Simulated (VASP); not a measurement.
Method: PBEsol GGA, VASP's PBE PAW potentials (set 64) (plane waves; VASP 6.6.1).

A VASP calculation is set up with these files.

File KPOINTS:
```
k-points along high-symmetry lines
10
Line-mode
Reciprocal
  0.000000   0.000000   0.000000 ! GAMMA
  0.500000  -0.000000   0.000000 ! M

  0.500000  -0.000000   0.000000 ! M
  0.333333   0.333333   0.000000 ! K

  0.333333   0.333333   0.000000 ! K
  0.000000   0.000000   0.000000 ! GAMMA

  0.000000   0.000000   0.000000 ! GAMMA
  0.000000   0.000000   0.500000 ! A

  0.000000   0.000000   0.500000 ! A
  0.500000  -0.000000   0.500000 ! L

  0.500000  -0.000000   0.500000 ! L
  0.333333   0.333333   0.500000 ! H

  0.333333   0.333333   0.500000 ! H
  0.000000   0.000000   0.500000 ! A

  0.500000  -0.000000   0.500000 ! L
  0.500000  -0.000000   0.000000 ! M

  0.333333   0.333333   0.500000 ! H
  0.333333   0.333333   0.000000 ! K
```

### POSCAR
```
NiSb
1
    3.9137375143    -0.0000000000    -0.0000000000
   -1.9568687572     3.3893959055     0.0000000000
   -0.0000000000     0.0000000000     5.0724298236
Ni Sb
2 2
Direct
  1.0000000000   1.0000000000   1.0000000000
  1.0000000000   1.0000000000   0.5000000000
  0.3333330000   0.6666670000   0.2500000000
  0.6666670000   0.3333330000   0.7500000000
```

**INCAR**
```
SYSTEM = NiSb
PREC = Accurate
ENCUT = 400
EDIFF = 1E-7
NELM = 100
ALGO = Normal
LREAL = .FALSE.
LASPH = .TRUE.
ISMEAR = 0
SIGMA = 0.05
GGA = PS
LMAXMIX = 4
LWAVE = .FALSE.
LCHARG = .FALSE.
LORBIT = 11
ICHARG = 11
```

POTCAR, in this order: Ni Sb (PBE.64 set). Program: vasp_std. Read from the step before: CHGCAR.

The resulting files:

OSZICAR:
```
       N       E                     dE             d eps       ncg     rms          rms(c)
DAV:   1     0.144941773552E+03    0.14494E+03   -0.10860E+04  3420   0.134E+03
DAV:   2    -0.152013098652E+02   -0.16014E+03   -0.15570E+03  3489   0.297E+02
DAV:   3    -0.221250294277E+02   -0.69237E+01   -0.67340E+01  3949   0.752E+01
DAV:   4    -0.222819283834E+02   -0.15690E+00   -0.15611E+00  3817   0.107E+01
DAV:   5    -0.222869478251E+02   -0.50194E-02   -0.50179E-02  4242   0.198E+00
DAV:   6    -0.222871543774E+02   -0.20655E-03   -0.20655E-03  4492   0.329E-01
DAV:   7    -0.222871575596E+02   -0.31822E-05   -0.31814E-05  4363   0.354E-02
DAV:   8    -0.222871576514E+02   -0.91750E-07   -0.91784E-07  2997   0.425E-03
   1 F= -.22287158E+02 E0= -.22285388E+02  d E =-.353989E-02
```

**OUTCAR**
```
 val. band max:       10.4018402912   @ k =   0.0741   0.0741   0.5000

 cond. band min:      10.4170705547   @ k =   0.3889   0.2222   0.0000



 k-point     1 :       0.0000    0.0000    0.0000
  band No.  band energies     occupation
      1      -3.0110      2.00000
      2       1.7109      2.00000
      3       3.7854      2.00000
      4       6.0942      2.00000
      5       6.0942      2.00000
      6       6.8667      2.00000
      7       7.4852      2.00000
      8       7.4852      2.00000
      9       7.9649      2.00000
     10       7.9649      2.00000
     11       8.7832      2.00000
     12       8.7832      2.00000
     13      10.1376      2.00000
     14      10.7126      0.00000
     15      10.7126      0.00000
     16      12.6508      0.00000
     17      12.6508      0.00000
     18      13.2197      0.00000
     19      14.2875      0.00000

 k-point     2 :       0.0556    0.0000    0.0000
  band No.  band energies     occupation
      1      -2.9715      2.00000
      2       1.7079      2.00000
      3       3.8297      2.00000
      4       6.0870      2.00000
      5       6.1028      2.00000
      6       6.8538      2.00000
      7       7.4542      2.00000
      8       7.4684      2.00000
      9       7.9407      2.00000
     10       7.9722      2.00000
     11       8.7810      2.00000
     12       8.7835      2.00000
     13      10.1248      2.00000
     14      10.3724      1.78975
     15      10.5533      0.00011
     16      12.3264      0.00000
     17      12.8013      0.00000
     18      13.7787      0.00000
     19      14.2238      0.00000

 k-point     3 :       0.1111    0.0000    0.0000
  band No.  band energies     occupation
      1      -2.8534      2.00000
      2       1.6959      2.00000
      3       3.9622      2.00000
      4       6.0583      2.00000
      5       6.1285      2.00000
      6       6.8058      2.00000
      7       7.3638      2.00000
      8       7.4211      2.00000
...
```

The density is held fixed in this step, so its total energy and stress have no physical meaning. The bands are those of a metal: band 14 is empty at Γ and mostly filled at the next k-point. The printed band maximum and minimum are only the levels on either side of the Fermi level, not the edges of a gap. Unless said otherwise, spin-orbit coupling is left out, though it shifts the bands of the heavy elements here.

The structure was generated: NiSb was put into the NiAs type type (P6_3/mmc), which need not be its known phase. It was relaxed first, which changed the volume by -24 %. The run is not spin-polarised, so no magnetic state was tried.
